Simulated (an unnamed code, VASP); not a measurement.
**Cross-check of BN between VASP and the unnamed code**

One calculation is typed for both programs; each brings its own data sets. How far apart do they land? The structure shown is the end of the unnamed-code relaxation below.

Main program and level: unnamed code; plane waves, with VASP 6.6.1 beside it; PBE with D3(BJ).

**1. The starting structure**

The cell holds 4 atoms: 2 B and 2 N. Its edges and angles: a = 2.507 Å, b = 2.507 Å, c = 30.460 Å, α = 90.0°, β = 90.0°, γ = 120.0°. Vacuum lies along c.

**2. The unnamed code: relaxation, PBE with D3(BJ)**

The unnamed code runs on its PAW soft_1 files.

This run makes the geometry at which the two programs are then compared.

The input, input.yaml:

```yaml
crystal:
  lattice:
    - [2.5071099027, 0.0, 0.0]
    - [-1.2535549514, 2.1712208659, 0.0]
    - [0.0, 0.0, 30.46003552]
  atoms:
    - { symbol: B, position: [0.3333333333, 0.6666666667, 0.2622457217] }
    - { symbol: "N", position: [0.6666666667, 0.3333333333, 0.2621955122] }
    - { symbol: B, position: [0.6666666667, 0.3333333333, 0.372356296] }
    - { symbol: "N", position: [0.3333333333, 0.6666666667, 0.3724065055] }
  periodic: [true, true, false]
kpoints:
  mp_grid: { grid: [12, 12, 1] }
hamiltonian:
  xc: pbe
  dispersion: d3bj
  pseudopotentials: { kind: paw, paw: { folder: soft_1 } }
scf:
  occupations: { method: fixed }
output:
  forces: true
  stress: true
  eigenvalues: true
relax:
  adjacent_minimum: "off"
  f_tol: 0.001
  max_steps: 60
  cell: { stress_2d_tol: 0.002 }
```

The run is started by

```sh
dft run input.yaml --threads 8 --pin off --max-ram 20480MiB --backend cpu --events-out ev --progress --plain --runs-dir out
```

Numbers of over 12 decimals in the logs are rounded to 6 here.

The log of the run:

```text
Engine: dft, aarch64-unknown-linux-gnu
Pseudopotentials: kind: paw
Pseudopotential: B, paw, valence charge 3, recommended cutoff 420 eV (normal), soft_1/B.paw
Pseudopotential: N, paw, valence charge 5, recommended cutoff 420 eV (normal), soft_1/N.paw
Functional definition: PBE
  parameter kappa = 0.804
  parameter beta = 0.066725
  exchange = pbe_x(kappa = kappa, mu = beta*pi^2/3)
  correlation = pbe_c(beta = beta)
Crystal: 4 atoms, lattice volume = 165.809 Å³
Basis set: ecut = 420 eV, 3215 PW (Γ), exchange–correlation on 36×36×432 points (8 copies of the dense FFT grid, shifted against one another)
Bands: 12, of which v1, the nominal top of the filled ones, is band 8 counted from 1 (7 counted from 0)
Symmetry: 12 space group operations
Space group: P-3m1 (ITA 164), of the structure as read, at distance tolerance 5.5e-5 Å
k-points: 19 of 144
Non-local potential: B, projectors of the file, l = 0: 2, l = 1: 2, l = 2: 1
Non-local potential: N, projectors of the file, l = 0: 2, l = 1: 2, l = 2: 1
PAW form: soft (Blöchl's): semilocal exchange-correlation on the pseudo side does not see the compensation charge
PAW one-centre angular grid: B, 110 points (default); XC on 64 Gauss nodes
PAW one-centre angular grid: N, 110 points (default); XC on 64 Gauss nodes
Initial density: superposition of atomic densities (neutral atoms: chi_scale 0, normalization atom)
Initial wavefunctions: pseudopotential atomic-orbital guess
Functional: x = pbe(κ = 0.804, μ = 0.219515), c = pbe(β = 0.066725)
SCF iter   1: F=—  HF=-1088.837622 eV  |F-HF|=—  |Δ(HF+E_count)|=         —  Δρ=7.77e-2  dr2=1.01e1  ethr=3.10e-3  ⟨swp⟩=6.4  Hψ=1654  notcnv=0  defer=37
preconditioner: auto → none  [insulator: Δε(μ)=6.380 eV  Ē_g=17.114 eV  n_scr=16 (ndim 8)  ℏωp=11.5 eV  f_vac=0.741  ε∞_Penn≈1.5]
SCF iter   2: F=—  HF=-1085.624392 eV  |F-HF|=—  |Δ(HF+E_count)|=    3.21e0  Δρ=3.69e-2  dr2=1.25e0  ethr=3.10e-3  ⟨swp⟩=4.6  Hψ=835  notcnv=0  defer=37
SCF iter   3: F=—  HF=-1085.290205 eV  |F-HF|=—  |Δ(HF+E_count)|=   3.34e-1  Δρ=1.20e-2  dr2=1.33e-1  ethr=3.10e-3  ⟨swp⟩=2.5  Hψ=529  notcnv=0  defer=35
SCF iter   4: F=—  HF=-1085.269391 eV  |F-HF|=—  |Δ(HF+E_count)|=   2.08e-2  Δρ=3.34e-3  dr2=7.77e-3  ethr=8.29e-4  ⟨swp⟩=3.1  Hψ=513  notcnv=0  defer=38
SCF iter   5: F=—  HF=-1085.270421 eV  |F-HF|=—  |Δ(HF+E_count)|=   1.03e-3  Δρ=4.61e-4  dr2=9.87e-4  ethr=4.86e-5  ⟨swp⟩=3.8  Hψ=508  notcnv=0  defer=38
SCF iter   6: F=—  HF=-1085.270196 eV  |F-HF|=—  |Δ(HF+E_count)|=   2.25e-4  Δρ=1.62e-4  dr2=3.16e-5  ethr=6.17e-6  ⟨swp⟩=3.4  Hψ=452  notcnv=0  defer=38
SCF iter   7: F=—  HF=-1085.270213 eV  |F-HF|=—  |Δ(HF+E_count)|=   1.76e-5  Δρ=3.38e-5  dr2=7.77e-7  ethr=1.97e-7  ⟨swp⟩=3.0  Hψ=458  notcnv=0  defer=38
iter 8 did not close the SCF: its close was put off until two iterations running show no level that it waits for move by more than its bar (scf_convergence_deferred on its scf_iter line)
SCF iter   8: F=-1085.270214 eV  HF=-1085.270214 eV  |F-HF|=3.86e-9  |Δ(HF+E_count)|=   4.69e-7  Δρ=3.39e-6  dr2=7.68e-9  ethr=6.25e-10  ⟨swp⟩=15.8  Hψ=2471  notcnv=0
iter 9 did not close the SCF: its close was put off until two iterations running show no level that it waits for move by more than its bar (scf_convergence_deferred on its scf_iter line)
[...]
SCF iter  10: F=-1085.270214 eV  HF=-1085.270214 eV  |F-HF|=4.00e-11  |Δ(HF+E_count)|=  3.37e-10  Δρ=3.65e-8  dr2=1.71e-12  ethr=5.17e-12  ⟨swp⟩=2.4  Hψ=858  notcnv=0
SCF 1 converged in 10 iterations: F = -1085.270214 eV  dr2 = 1.71e-12
  greatest PAW one-centre occupation: 0.799 electrons in one spin orbital (limit 2), on the N atom at site 3 (counted from 0), in its partial waves of l = 0
relax step   1: F+E_penalty+E_count = -1085.27021382 eV  Δ(F+E_penalty+E_count) = +0.000e0 eV  max|allowed force component| = 1.641e-4 eV/Å  Δτ_max = 0.0000 Å  P = +0.001 N/m  Ω = 165.809 Å³  fix = [c, alpha, beta]  reactions: c +0.000 N/m  (10 SCF iters, dr2 threshold 1.00e-7 eV, accepted)
Initial density: handed on by an earlier stage of this run
Initial wavefunctions: pseudopotential atomic-orbital guess (no wavefunctions were taken with the density)
iter 1 solved again at ethr=2.07e-7 eV; its pass at ethr=3.10e-3 eV (dr2=3.32e-5 eV) is discarded
SCF iter   1: F=—  HF=-1085.270196 eV  |F-HF|=—  |Δ(HF+E_count)|=         —  Δρ=6.90e-7  dr2=3.15e-10  ethr=2.07e-7  ⟨swp⟩=4.8  Hψ=2407  notcnv=0  defer=38
eigensolver tolerance schedule: the retry pair's looser diagonalisation over-reported the residual by 105328.19 of it (diagonalisation noise at an unbounded share of the residual, at the tolerance the schedule requests for it); recorded, not acted on — ethr = c·dr2/N_el stays at c = 1.0e-1
preconditioner: auto → none  [insulator: Δε(μ)=4.508 eV  Ē_g=14.793 eV  n_scr=16 (ndim 8)  ℏωp=11.5 eV  f_vac=0.759  ε∞_Penn≈1.6]
SCF iter   2: F=—  HF=-1085.270214 eV  |F-HF|=—  |Δ(HF+E_count)|=   1.82e-5  Δρ=5.03e-7  dr2=2.86e-10  ethr=1.97e-12  ⟨swp⟩=5.7  Hψ=853  notcnv=0  defer=38
SCF iter   3: F=—  HF=-1085.270214 eV  |F-HF|=—  |Δ(HF+E_count)|=  1.64e-11  Δρ=2.45e-7  dr2=4.72e-11  ethr=1.79e-12  ⟨swp⟩=2.4  Hψ=376  notcnv=0  defer=38
SCF iter   4: F=—  HF=-1085.270214 eV  |F-HF|=—  |Δ(HF+E_count)|=  3.16e-11  Δρ=1.51e-7  dr2=1.52e-11  ethr=2.95e-13 (applied; sched 1.00e-12)  ⟨swp⟩=2.3  Hψ=345  notcnv=0  defer=38
SCF iter   5: F=—  HF=-1085.270214 eV  |F-HF|=—  |Δ(HF+E_count)|=  2.93e-11  Δρ=5.92e-8  dr2=1.97e-12  ethr=9.48e-14 (applied; sched 1.00e-12)  ⟨swp⟩=2.8  Hψ=395  notcnv=0  defer=38
SCF iter   6: F=—  HF=-1085.270214 eV  |F-HF|=—  |Δ(HF+E_count)|=  1.57e-11  Δρ=3.10e-8  dr2=5.98e-13  ethr=1.23e-14 (applied; sched 1.00e-12)  ⟨swp⟩=2.7  Hψ=381  notcnv=0  defer=38
SCF iter   7: F=—  HF=-1085.270214 eV  |F-HF|=—  |Δ(HF+E_count)|=  3.18e-12  Δρ=1.56e-8  dr2=1.54e-13  ethr=3.74e-15 (applied; sched 1.00e-12)  ⟨swp⟩=2.7  Hψ=378  notcnv=0  defer=38
SCF iter   8: F=-1085.270214 eV  HF=-1085.270214 eV  |F-HF|=3.66e-11  |Δ(HF+E_count)|=  1.64e-11  Δρ=4.29e-9  dr2=1.28e-14  ethr=1.00e-12  ⟨swp⟩=15.8  Hψ=2024  notcnv=0
SCF 2 converged in 8 iterations: F = -1085.270214 eV  dr2 = 1.28e-14
relax step   2: F+E_penalty+E_count = -1085.27021382 eV  Δ(F+E_penalty+E_count) = +1.364e-11 eV  max|allowed force component| = 1.634e-4 eV/Å  Δτ_max = 0.0000 Å  P = +0.001 N/m  Ω = 165.809 Å³  fix = [c, alpha, beta]  reactions: c +0.000 N/m  stress off target by 9.60e-4 N/m on what of the cell is left free  SCF on the basis re-selected at this cell (its energy is not comparable with the rows above)  (8 SCF iters)
basis re-selected at this cell: Δ(F+E_penalty+E_count) = +1.364e-11 eV, ΔP = +0.000 N/m vs the last step (what re-selecting the basis moved, of the pressure what is left beyond the Pulay correction that the steps carried, after the strain that the cell walked since its last selection, with what the two solves' SCF thresholds leave and, on support functions, any second-order correction that the steps lacked; it is no  [...]
SCF converged after 8 iterations
Free energy (F): -1085.270214 eV
Harris-Foulkes:  -1085.270214 eV  (|F-HF|=3.66e-11)
Internal energy: -1085.270214 eV  (E = F + TS)
E sigma→0 (E₀):  -1085.270214 eV
Fermi energy:    -5.863404 eV
--- Per-component energies (eV) ---
  E_band       = -207.392251
  E_kinetic    = 362.359077
  E_local      = -24574.244917  (includes V_loc(G=0)·N_el)
  E_nonlocal   = 86.148218
  E_hartree    = 12096.269642
  E_xc         = -183.819006
  E_vxc        = -226.683694  (∫ρ·V_xc dr)
  E_paw        = -414.016300  (= ΣΔE_a)
  E_vpaw       = -47.512078  (= ΣTr[D̂ρ^β])
  E_aug_tail   = 0.001863  (compensation charges beyond the density's cutoff)
  E_ewald      = 11542.452639
  E_disp       = -0.421429  (pairwise vdW)
  E_smearing   = -0.000000  (= −TS)
  E_closure    = -0.000000  (closes the sum)
  Σ components = -1085.270214   (vs F -1085.270214, Δ=0.00e0)
--- Forces (eV/Å), atoms counted from 1 ---
  atom   1  B      0.00000000     0.00000000    -0.00004390
  atom   2  N     -0.00000000     0.00000000     0.00016336
  atom   3  B     -0.00000000     0.00000000     0.00004390
  atom   4  N      0.00000000    -0.00000000    -0.00016336
  max |Σ_I F_I| component: 9.25e-17 eV/Å
--- 2D stress c σ (N/m, compression-positive) ---
        0.000960      -0.000000       0.000000
       -0.000000       0.000960       0.000000
        0.000000       0.000000       0.000000
  P = ½ c Tr σ = 0.0010 N/m
--- Band table (eV; the first three rows and the last of 19) ---
  k-point 0: bands = [... 4 lower, -7.1829, -7.1829, -7.1665, -7.1665, -1.0363 (-1.0364°), -0.5548 (-0.5568°), 0.3899, 0.5750]
  k-point 1: bands = [... 4 lower, -7.7399, -7.7260, -7.4415, -7.4230, -0.8040 (-0.8042°), -0.3396 (-0.3415°), 0.6136, 0.7943]
  k-point 2: bands = [... 4 lower, -9.1444, -9.1308, -8.0711, -8.0487, -0.1442 (-0.1444°), 0.2892 (0.2877°), 1.2709, 1.4452]
  k-point 18: bands = [... 4 lower, -12.9952, -12.9952, -5.8634, -5.8634, -1.1402, -1.1402, 5.6104, 7.4001]
  ° read free of the cell's end (the report's vacuum.weakly_bound_levels)
--- Relaxed structure (1 steps of the walk, 1 accepted, 1 SCFs on fresh bases) ---
  F+E_penalty+E_count = -1085.27021382 eV   max|allowed force component| = 1.634e-4 eV/Å   (the final SCF, on the basis selected at the relaxed cell)
  cell:  # Å, volume = 165.8089 Å³
    - [2.507110, 2.8867566578129862e-11, 0.0]
    - [-1.253555, 2.171221, 0.0]
    - [0.0, 0.0, 30.46003552]
  atoms:
    - { symbol: B, position: [0.333333, 0.666667, 0.2622457217] }
    - { symbol: N, position: [0.666667, 0.333333, 0.2621955122] }
    - { symbol: B, position: [0.666667, 0.333333, 0.372356] }
    - { symbol: N, position: [0.333333, 0.666667, 0.3724065055] }
```

It took 1.4 s on 8 threads of Arm Neoverse V1, shared host; peak memory 0.51 GiB.

Reading the cycles: dr2 is the Hartree energy of the density residual (eV), the measure of convergence; HF is the Harris–Foulkes estimate of the energy, which meets the free energy F at convergence.

**3. VASP: single point, PBE with D3(BJ), pair 1**

The same cell, functional and mesh now go to VASP, with its own data sets.

Lines of VASP's logs that name or quote its potential files are left out.

The input, INCAR:

```
SYSTEM = BN
PREC = Accurate
ENCUT = 520
EDIFF = 1E-06
NELM = 120
ISMEAR = 0
SIGMA = 0.01
LREAL = .FALSE.
ALGO = Normal
GGA = PE
IVDW = 12
NBANDS = 14
LORBIT = 11
LWAVE = .FALSE.
LCHARG = .FALSE.
ISIF = 2
LDIPOL = .TRUE.
IDIPOL = 3
DIPOL = 0.5 0.5 0.317
LVHAR = .TRUE.
LASPH = .TRUE.
GGA_COMPAT = .FALSE.
EFERMI = MIDGAP
NELMDL = -8
KPAR = 2
```

The input, POSCAR:

```
BN
1.0
    2.5071099027      0.0000000000      0.0000000000
   -1.2535549514      2.1712208658      0.0000000000
    0.0000000000      0.0000000000     30.4600355200
B N
2 2
Direct
    0.3333333333      0.6666666667      0.2622457217
    0.6666666667      0.3333333333      0.3723562960
    0.6666666667      0.3333333333      0.2621955122
    0.3333333333      0.6666666667      0.3724065055
```

The input, KPOINTS:

```
Automatic mesh
0
Gamma
12 12 1
0 0 0
```

Potentials, in the order of the species: B and N (PBE family, release 64).

The run is started by

```sh
mpirun -np 2 vasp_std
```

The log of the run:

```text
[banner, memory and clock lines left out]
running    2 mpi-ranks, on    1 nodes
 distrk:  each k-point on    1 cores,    2 groups
 distr:  one band on    1 cores,    1 groups

 POSCAR found type information on POSCAR B N
 POSCAR found :  2 types and       4 ions
 LDA part: xc-table for (Slater+PW92), standard interpolation
 POSCAR, INCAR and KPOINTS ok, starting setup
 FFT: planning ... GRIDC
 FFT: planning ... GRID_SOFT
 FFT: planning ... GRID
 WAVECAR not read
 entering main loop
       N       E                     dE             d eps       ncg     rms          rms(c)
DAV:   1     0.143952812699E+03    0.14395E+03   -0.59358E+03   540   0.847E+02
DAV:   2    -0.204070117750E+02   -0.16436E+03   -0.14509E+03   872   0.201E+02
DAV:   3    -0.384432670139E+02   -0.18036E+02   -0.17860E+02   706   0.860E+01
DAV:   4    -0.388741416951E+02   -0.43087E+00   -0.43006E+00   712   0.166E+01
DAV:   5    -0.388828037080E+02   -0.86620E-02   -0.86587E-02   730   0.208E+00
DAV:   6    -0.388830630504E+02   -0.25934E-03   -0.25930E-03   730   0.390E-01
DAV:   7    -0.388830729743E+02   -0.99239E-05   -0.99218E-05   742   0.637E-02
DAV:   8    -0.388830734180E+02   -0.44375E-06   -0.44371E-06   660   0.133E-02    0.113E+01
DAV:   9    -0.356183339675E+02    0.32647E+01   -0.71143E+00   706   0.200E+01    0.508E+00
DAV:  10    -0.353257170071E+02    0.29262E+00   -0.87312E-01   736   0.617E+00    0.319E+00
DAV:  11    -0.351985359491E+02    0.12718E+00   -0.41774E-01   706   0.428E+00    0.725E-01
DAV:  12    -0.351856162478E+02    0.12920E-01   -0.45586E-02   718   0.156E+00    0.208E-01
DAV:  13    -0.351814779420E+02    0.41383E-02   -0.38519E-03   738   0.427E-01    0.822E-02
DAV:  14    -0.351792238576E+02    0.22541E-02   -0.10504E-03   742   0.213E-01    0.518E-02
[...]
DAV:  18    -0.351805578495E+02   -0.30475E-03   -0.20122E-05   616   0.192E-02    0.292E-03
DAV:  19    -0.351806999926E+02   -0.14214E-03   -0.10197E-05   652   0.138E-02    0.376E-03
DAV:  20    -0.351807486114E+02   -0.48619E-04   -0.36802E-06   650   0.922E-03    0.796E-04
DAV:  21    -0.351807623140E+02   -0.13703E-04   -0.32491E-07   494   0.309E-03    0.749E-04
DAV:  22    -0.351807762320E+02   -0.13918E-04   -0.46168E-07   550   0.254E-03    0.867E-04
DAV:  23    -0.351807798166E+02   -0.35845E-05   -0.68238E-08   494   0.172E-03    0.224E-04
DAV:  24    -0.351807816965E+02   -0.18800E-05   -0.24478E-08   458   0.104E-03    0.433E-04
DAV:  25    -0.351807823820E+02   -0.68547E-06   -0.67606E-09   530   0.626E-04
   1 F= -.35602279E+02 E0= -.35602279E+02  d E =0.000000E+00
```

Parts of OUTCAR (step 3):

```text
ion  position               nearest neighbor table
   1  0.333  0.667  0.262-   3 1.45   3 1.45   3 1.45
   2  0.667  0.333  0.372-   4 1.45   4 1.45   4 1.45
   3  0.667  0.333  0.262-   1 1.45   1 1.45   1 1.45
   4  0.333  0.667  0.372-   2 1.45   2 1.45   2 1.45

  LATTYP: Found a hexagonal cell.
 ALAT       =     2.5071099027
 C/A-ratio  =    12.1494616120

 Subroutine GETGRP returns: Found 12 space group operations
 (whereof  6 operations were pure point group operations)

The static configuration has the point symmetry C_3v.
 The point group associated with its full space group is D_3d.

 Found     19 irreducible k-points:

   k-points           NKPTS =     19   k-points in BZ     NKDIM =     19   number of bands    NBANDS=     14

   dimension x,y,z NGX =    20 NGY =   20 NGZ =  240
   dimension x,y,z NGXF=    40 NGYF=   40 NGZF=  480

   ENCUT  =  520.0 eV  38.22 Ry    6.18 a.u.   4.66  4.66 56.64*2*pi/ulx,y,z

   NELECT =      16.0000    total number of electrons

 k-points in reciprocal lattice and weights: Automatic mesh
   0.00000000  0.00000000  0.00000000       0.007
   0.08333333  0.00000000  0.00000000       0.042
   0.16666667 -0.00000000  0.00000000       0.042
   0.25000000  0.00000000  0.00000000       0.042
   0.33333333  0.00000000  0.00000000       0.042
   0.41666667  0.00000000  0.00000000       0.042
   0.50000000  0.00000000  0.00000000       0.021
   0.08333333  0.08333333  0.00000000       0.042
   0.16666667  0.08333333  0.00000000       0.083
[...]
0.33333333  0.25000000  0.00000000       0.083
   0.33333333  0.33333333  0.00000000       0.014

 dipolmoment           0.000000      0.000000      0.000001 electrons x Angstroem

 average (electrostatic) potential at core
       1 -35.3518       2 -35.3518       3 -71.2638       4 -71.2638

 E-fermi :  -1.8406

 k-point     1 :       0.0000    0.0000    0.0000
  band No.  band energies     occupation
    ...
      4      -8.7884      2.00000
      5      -5.4146      2.00000
      6      -5.4146      2.00000
      7      -5.3978      2.00000
      8      -5.3978      2.00000
      9       0.7330      0.00000
     10       1.2138      0.00000
     11       1.7775      0.00000
     12       2.1027      0.00000
     13       2.3622      0.00000
    ...

 k-point     2 :       0.0833    0.0000    0.0000
  band No.  band energies     occupation
    ...
      4      -8.6148      2.00000
      5      -5.9712      2.00000
      6      -5.9572      2.00000
      7      -5.6731      2.00000
      8      -5.6544      2.00000
      9       0.9651      0.00000
     10       1.4291      0.00000
     11       1.9995      0.00000
     12       2.3231      0.00000
     13       2.5856      0.00000
    ...

 k-point     3 :       0.1667   -0.0000    0.0000
  band No.  band energies     occupation
    ...
      4      -8.1076      2.00000
      5      -7.3754      2.00000
      6      -7.3618      2.00000
      7      -6.3020      2.00000
      8      -6.2796      2.00000
      9       1.6248      0.00000
     10       2.0581      0.00000
     11       2.6637      0.00000
     12       2.9803      0.00000
     13       3.2373      0.00000
    ...

 Edisp (eV)   -0.42150

  Total       0.10166     0.10166    -0.03523    -0.00000     0.00000     0.00000
  in kB       0.98236     0.98236    -0.34038    -0.00000     0.00000     0.00000
  external pressure =        0.54 kB  Pullay stress =        0.00 kB

  energy-cutoff  :      520.00
  volume of cell :      165.81
      direct lattice vectors                 reciprocal lattice vectors
     2.507109903  0.000000000  0.000000000     0.398865642  0.230285186  0.000000000
    -1.253554951  2.171220866  0.000000000     0.000000000  0.460570371  0.000000000
     0.000000000  0.000000000 30.460035520     0.000000000  0.000000000  0.032829903

 POSITION                                       TOTAL-FORCE (eV/Angst)
 -----------------------------------------------------------------------------------
     -0.00000      1.44748      7.98801         0.000000      0.000000     -0.000282
      1.25355      0.72374     11.34199        -0.000000     -0.000000      0.000282
      1.25355      0.72374      7.98648        -0.000000     -0.000000     -0.000259
     -0.00000      1.44748     11.34352         0.000000     -0.000000      0.000259
 -----------------------------------------------------------------------------------
    total drift:                                0.000000      0.000000     -0.000017

  FREE ENERGIE OF THE ION-ELECTRON SYSTEM (eV)
  ---------------------------------------------------
  free  energy   TOTEN  =       -35.6022785580 eV

  energy  without entropy=      -35.6022785580  energy(sigma->0) =      -35.60227856

 vacuum level on the upper side and lower side of the slab         1.769         1.769

 total charge
# of ion       s       p       d       tot
------------------------------------------
    1        0.743   1.422   0.000   2.165
    2        0.743   1.422   0.000   2.165
    3        1.225   2.794   0.000   4.018
    4        1.225   2.794   0.000   4.018
--------------------------------------------------
tot          3.936   8.430   0.000  12.366

[... 3 further parts left out ...]
```

The run ends at a pressure of 0.05 GPa, with forces up to 2.8e-4 eV/Å.

**4. Side by side**

Known differences besides the potentials themselves: fixed occupations in the unnamed code, narrow Gaussian smearing in VASP; the unnamed code cuts the interaction across the vacuum, VASP repeats the sheet with a dipole correction (LDIPOL); the cutoff is 420 eV in the unnamed code and 520 eV in VASP. Total energies have different zeros and are not compared.

Compared:

```tsv
quantity	unnamed code	VASP	difference
gap on the k mesh (eV)	4.508	4.504	+0.003
```

A gap on the mesh is an upper bound, since the band edges may lie between its points. Where the cell holds vacuum, a pressure given here is an average over it and none of the material.

[end of part 1 of 2]

[Lines on the potential files, build, host, timing and source positions are cut from VASP's logs without a mark.]

[Logs are printed without paths, hosts, clocks, repeated set-up lines and the standing remarks that a program may print on its own settings, such as how far it seeks lower states.]

[Hosts, paths, dates, database ids (printed as entryN), source tags and the programs' standing remarks are cut or masked in the printed files.]

[VASP runs that did not converge can be left out without a line of their own.]
